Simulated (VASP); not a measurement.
Set up this calculation in VASP 6.6.1, as the native input.

```
Task                   : atomic charges
Functional             : PBE
Dispersion             : TS
Potentials or basis    : VASP PAW PBE potentials, release 64 (Br, Si)
Cutoff                 : 520 eV
k mesh                 : 1 × 1 × 1
Occupations            : gaussian, width 0.01 eV
Spin                   : no spin polarisation
Further INCAR settings : ALGO = Normal; EDIFF = 1e-06
```

The structure of Br2Si lies in POSCAR:

```
SiBr2
1.0
   11.0000000000      0.0000000000      0.0000000000
    0.0000000000     13.0000000000      0.0000000000
    0.0000000000      0.0000000000     11.0000000000
Br Si
2 1
Direct
    0.5805045500      0.6221807700      0.5506954500
    0.4722227300      0.3810500000      0.4617227300
    0.4218590900      0.5486115400      0.4554863600
```

One way to write it, as run:

INCAR

```
PREC     = Accurate       # precision mode
ENCUT    = 520            # plane-wave cutoff, eV
EDIFF    = 1E-6           # SCF threshold, eV
ISMEAR   = 0              # smearing method
SIGMA    = 0.01           # smearing width, eV
LREAL    = False          # projectors in reciprocal space
LASPH    = True           # aspherical terms in the spheres
NELM     = 100            # most SCF steps
ALGO     = Normal         # electronic algorithm
ISIF     = 2              # what is computed and relaxed
LWAVE    = False          # write WAVECAR
LCHARG   = False          # write CHGCAR
GGA      = PE             # functional
IVDW     = 2              # dispersion correction
LORBIT   = 10             # projections on sites
```

KPOINTS

```
Automatic mesh
0
Gamma
  1 1 1
```

Potentials or basis: VASP PAW PBE potentials, release 64 (Br, Si).

Run with:

```console
$ cat potpaw_PBE.64/Br/POTCAR potpaw_PBE.64/Si/POTCAR > POTCAR
$ mpirun -np 1 vasp_gam > vasp.out
```

It gave:

```
Largest force                                         : 0.272 eV/Å
Gap between the frontier levels                       : 2.72 eV
Valence electrons inside the program's atomic spheres : Br 4.88; Si 1.52
Hirshfeld charges                                     : Br -0.10; Si +0.20 e
Dispersion energy per atom                            : -0.003 eV
```

Wall time 2.4 min on 1 thread of Intel(R) Xeon(R) Platinum 8488C (Sapphire Rapids), with other jobs on the host, peak memory 1.1 GiB.
